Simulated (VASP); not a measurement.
Calculation: PBEsol GGA, VASP's PBE PAW potentials (set 64) (plane waves; VASP).

VASP input:

KPOINTS:
```
Automatic mesh
0
Gamma
8 8 8
0 0 0
```

File POSCAR:
```
Cs
1.0
 -3.0019723234   3.0019723234   3.0019723234
  3.0019723234  -3.0019723234   3.0019723234
  3.0019723234   3.0019723234  -3.0019723234
Cs
1
Cartesian
  0.0000000000   0.0000000000   0.0000000000
```

**INCAR**
```
ALGO = Normal
EDIFF = 1E-7
EDIFFG = -0.01
ENCUT = 480
GGA = PS
IBRION = 2
ISIF = 3
ISMEAR = 1
LASPH = T
LCHARG = F
LMAXMIX = 4
LREAL = F
LWAVE = F
NELM = 100
NSW = 40
PREC = Accurate
PSTRESS = 200
SIGMA = 0.1
SYSTEM = Cs
```

POTCAR, in this order: Cs_sv (PBE.64 set). Program: vasp_std.

What VASP printed:

File OSZICAR:
```
...
DAV:   8     0.748700886661E+00   -0.92808E-07   -0.12662E-08   240   0.113E-03
   8 F= 0.41319686E+01 E0= 0.41319485E+01  d E =-.844010E+01
       N       E                     dE             d eps       ncg     rms          rms(c)
DAV:   1     0.566778345696E+00   -0.18192E+00   -0.13864E+00   464   0.792E+00    0.105E+00
DAV:   2     0.614960162455E+00    0.48182E-01   -0.65168E-02   464   0.174E+00    0.480E-01
DAV:   3     0.628577466728E+00    0.13617E-01   -0.50053E-02   480   0.143E+00    0.932E-02
DAV:   4     0.628643928949E+00    0.66462E-04   -0.13828E-04   496   0.121E-01    0.569E-02
DAV:   5     0.628665536010E+00    0.21607E-04   -0.50193E-05   464   0.547E-02    0.129E-02
DAV:   6     0.628664828699E+00   -0.70731E-06   -0.91902E-07   544   0.822E-03    0.370E-03
DAV:   7     0.628664433804E+00   -0.39489E-06   -0.26459E-08   264   0.209E-03    0.239E-04
DAV:   8     0.628664466758E+00    0.32954E-07   -0.16830E-09   232   0.357E-04
   9 F= 0.41323770E+01 E0= 0.41324321E+01  d E =-.843969E+01
       N       E                     dE             d eps       ncg     rms          rms(c)
DAV:   1     0.631385238072E+00    0.27208E-02   -0.86109E-04   464   0.223E-01    0.259E-02
DAV:   2     0.631414836773E+00    0.29599E-04   -0.39084E-05   464   0.440E-02    0.119E-02
DAV:   3     0.631423011660E+00    0.81749E-05   -0.30827E-05   480   0.356E-02    0.239E-03
DAV:   4     0.631422818107E+00   -0.19355E-06   -0.94070E-08   336   0.314E-03    0.139E-03
DAV:   5     0.631422630229E+00   -0.18788E-06   -0.33418E-08   232   0.146E-03    0.320E-04
DAV:   6     0.631422637744E+00    0.75149E-08   -0.17439E-09   232   0.350E-04
  10 F= 0.41321294E+01 E0= 0.41321790E+01  d E =-.247556E-03
       N       E                     dE             d eps       ncg     rms          rms(c)
DAV:   1     0.638296439992E+00    0.68738E-02   -0.56385E-03   464   0.563E-01    0.666E-02
DAV:   2     0.638489874928E+00    0.19343E-03   -0.25819E-04   464   0.116E-01    0.305E-02
DAV:   3     0.638544145444E+00    0.54271E-04   -0.20280E-04   472   0.917E-02    0.613E-03
DAV:   4     0.638543790817E+00   -0.35463E-06   -0.64376E-07   504   0.834E-03    0.362E-03
DAV:   5     0.638543340399E+00   -0.45042E-06   -0.19971E-07   464   0.344E-03    0.832E-04
DAV:   6     0.638543361773E+00    0.21375E-07   -0.40526E-09   232   0.531E-04
  11 F= 0.41315497E+01 E0= 0.41315860E+01  d E =-.827227E-03
       N       E                     dE             d eps       ncg     rms          rms(c)
DAV:   1     0.638654165697E+00    0.11083E-03   -0.13730E-06   464   0.796E-03    0.104E-03
DAV:   2     0.638654224491E+00    0.58793E-07   -0.60732E-08   232   0.169E-03
  12 F= 0.41315413E+01 E0= 0.41315773E+01  d E =-.844945E-05
       N       E                     dE             d eps       ncg     rms          rms(c)
DAV:   1     0.638986307784E+00    0.33214E-03   -0.10522E-05   464   0.219E-02    0.307E-03
DAV:   2     0.638986754497E+00    0.44671E-06   -0.55211E-07   464   0.500E-03    0.141E-03
DAV:   3     0.638986850196E+00    0.95699E-07   -0.42979E-07   472   0.420E-03
  13 F= 0.41315160E+01 E0= 0.41315514E+01  d E =-.337439E-04
       N       E                     dE             d eps       ncg     rms          rms(c)
DAV:   1     0.639650991321E+00    0.66424E-03   -0.55137E-05   464   0.565E-02    0.618E-03
DAV:   2     0.639652736199E+00    0.17449E-05   -0.22343E-06   464   0.101E-02    0.283E-03
DAV:   3     0.639653171039E+00    0.43484E-06   -0.17441E-06   488   0.846E-03    0.606E-04
DAV:   4     0.639653118124E+00   -0.52915E-07   -0.51063E-09   240   0.728E-04
  14 F= 0.41314665E+01 E0= 0.41315007E+01  d E =-.832431E-04
       N       E                     dE             d eps       ncg     rms          rms(c)
DAV:   1     0.640978216348E+00    0.13250E-02   -0.20042E-04   464   0.119E-01    0.124E-02
DAV:   2     0.640985032858E+00    0.68165E-05   -0.89344E-06   464   0.208E-02    0.567E-03
DAV:   3     0.640986864739E+00    0.18319E-05   -0.69819E-06   488   0.169E-02    0.115E-03
DAV:   4     0.640986763411E+00   -0.10133E-06   -0.21044E-08   232   0.150E-03    0.663E-04
DAV:   5     0.640986669563E+00   -0.93848E-07   -0.89289E-09   232   0.779E-04
  15 F= 0.41313688E+01 E0= 0.41314007E+01  d E =-.180932E-03
       N       E                     dE             d eps       ncg     rms          rms(c)
DAV:   1     0.643626554053E+00    0.26398E-02   -0.78749E-04   464   0.207E-01    0.248E-02
DAV:   2     0.643653556302E+00    0.27002E-04   -0.35705E-05   464   0.409E-02    0.114E-02
DAV:   3     0.643660992787E+00    0.74365E-05   -0.27859E-05   488   0.338E-02    0.228E-03
DAV:   4     0.643660808958E+00   -0.18383E-06   -0.80995E-08   336   0.290E-03    0.133E-03
DAV:   5     0.643660626807E+00   -0.18215E-06   -0.31032E-08   232   0.141E-03    0.303E-04
DAV:   6     0.643660635943E+00    0.91358E-08   -0.15517E-09   232   0.333E-04
  16 F= 0.41311815E+01 E0= 0.41312088E+01  d E =-.368274E-03
       N       E                     dE             d eps       ncg     rms          rms(c)
DAV:   1     0.648901692412E+00    0.52411E-02   -0.31480E-03   464   0.440E-01    0.496E-02
DAV:   2     0.649009061760E+00    0.10737E-03   -0.14305E-04   472   0.861E-02    0.227E-02
DAV:   3     0.649039092735E+00    0.30031E-04   -0.11223E-04   480   0.683E-02    0.456E-03
DAV:   4     0.649038783581E+00   -0.30915E-06   -0.35421E-07   504   0.620E-03    0.269E-03
DAV:   5     0.649038441596E+00   -0.34199E-06   -0.10951E-07   464   0.255E-03    0.621E-04
DAV:   6     0.649038457420E+00    0.15825E-07   -0.21945E-09   240   0.393E-04
  17 F= 0.41308414E+01 E0= 0.41308601E+01  d E =-.708376E-03
       N       E                     dE             d eps       ncg     rms          rms(c)
DAV:   1     0.659348297450E+00    0.10310E-01   -0.12437E-02   464   0.781E-01    0.993E-02
DAV:   2     0.659777304034E+00    0.42901E-03   -0.57290E-04   464   0.165E-01    0.455E-02
DAV:   3     0.659897935006E+00    0.12063E-03   -0.44524E-04   488   0.136E-01    0.912E-03
DAV:   4     0.659897578900E+00   -0.35611E-06   -0.13280E-06   488   0.118E-02    0.537E-03
DAV:   5     0.659896942119E+00   -0.63678E-06   -0.43303E-07   488   0.508E-03    0.122E-03
DAV:   6     0.659896975894E+00    0.33774E-07   -0.75591E-09   240   0.753E-04
  18 F= 0.41302828E+01 E0= 0.41302860E+01  d E =-.126695E-02
       N       E                     dE             d eps       ncg     rms          rms(c)
DAV:   1     0.679871203100E+00    0.19974E-01   -0.49907E-02   464   0.157E+00    0.199E-01
DAV:   2     0.681585883874E+00    0.17147E-02   -0.22842E-03   464   0.331E-01    0.912E-02
DAV:   3     0.682070563531E+00    0.48468E-03   -0.17854E-03   488   0.272E-01    0.184E-02
DAV:   4     0.682070880689E+00    0.31716E-06   -0.53043E-06   512   0.240E-02    0.109E-02
DAV:   5     0.682069797143E+00   -0.10835E-05   -0.17598E-06   472   0.103E-02    0.246E-03
DAV:   6     0.682069857965E+00    0.60822E-07   -0.30537E-08   248   0.151E-03
  19 F= 0.41296964E+01 E0= 0.41296750E+01  d E =-.185332E-02
       N       E                     dE             d eps       ncg     rms          rms(c)
DAV:   1     0.689677542412E+00    0.76077E-02   -0.60978E-03   464   0.566E-01    0.694E-02
DAV:   2     0.689886611596E+00    0.20907E-03   -0.27722E-04   464   0.117E-01    0.318E-02
DAV:   3     0.689945436303E+00    0.58825E-04   -0.21812E-04   488   0.951E-02    0.638E-03
DAV:   4     0.689945081442E+00   -0.35486E-06   -0.65303E-07   496   0.831E-03    0.378E-03
DAV:   5     0.689944609997E+00   -0.47144E-06   -0.21693E-07   464   0.360E-03    0.854E-04
DAV:   6     0.689944634570E+00    0.24573E-07   -0.39939E-09   232   0.539E-04
  20 F= 0.41296569E+01 E0= 0.41296288E+01  d E =-.189284E-02
```

**OUTCAR**
```
------------------------ aborting loop because EDIFF is reached ----------------------------------------
  FORCE on cell =-STRESS in cart. coord.  units (eV):
  Direction    XX          YY          ZZ          XY          YZ          ZX
  --------------------------------------------------------------------------------------
  Total        3.4400065      3.4400065      3.4400065     -0.0000000      0.0000000     -0.0000000
  in kB      200.0171101    200.0171101    200.0171101     -0.0000000      0.0000000     -0.0000000
  external PRESSURE =       0.0171101 kB  Pullay stress =     200.0000000 kB
  volume of cell :       27.56
      direct lattice vectors                 reciprocal lattice vectors
    -1.902746374  1.902746374  1.902746374     0.000000000  0.262778060  0.262778060
     1.902746374 -1.902746374  1.902746374     0.262778060  0.000000000  0.262778060
     1.902746374  1.902746374 -1.902746374     0.262778060  0.262778060  0.000000000
 POSITION                                       TOTAL-FORCE (eV/Angst)
 -----------------------------------------------------------------------------------
      1.90275      1.90275     -1.90275         0.000000      0.000000     -0.000000
 -----------------------------------------------------------------------------------
    total drift:                                0.000000      0.000000     -0.000000
  FREE ENERGIE OF THE ION-ELECTRON SYSTEM (eV)
  ---------------------------------------------------
  free  energy   TOTEN  =         0.6899446346 eV

  energy  without entropy=        0.6898603262  energy(sigma->0) =        0.68991653
  enthalpy is  TOTEN    =         4.1296568888 eV   P V=        3.4397122542

 reached required accuracy - stopping structural energy minimisation
```
(Selected blocks of OUTCAR.)

**CONTCAR**
```
Cs
   1.00000000000000
    -1.9027463740453692    1.9027463740453692    1.9027463740453692
     1.9027463740453692   -1.9027463740453692    1.9027463740453692
     1.9027463740453692    1.9027463740453692   -1.9027463740453692
  Cs
     1
Direct
     0.0000000000000000    0.0000000000000000    1.0000000000000000
```

Energy and stress use the plane-wave basis of the starting cell.

The crystal is Cs in the bcc structure. This run relaxes it under an external pressure of 20 GPa. Real caesium leaves bcc at far lower pressure, so the compressed bcc cell is hypothetical. Symmetry was kept, so distortions that lower it aren't found.
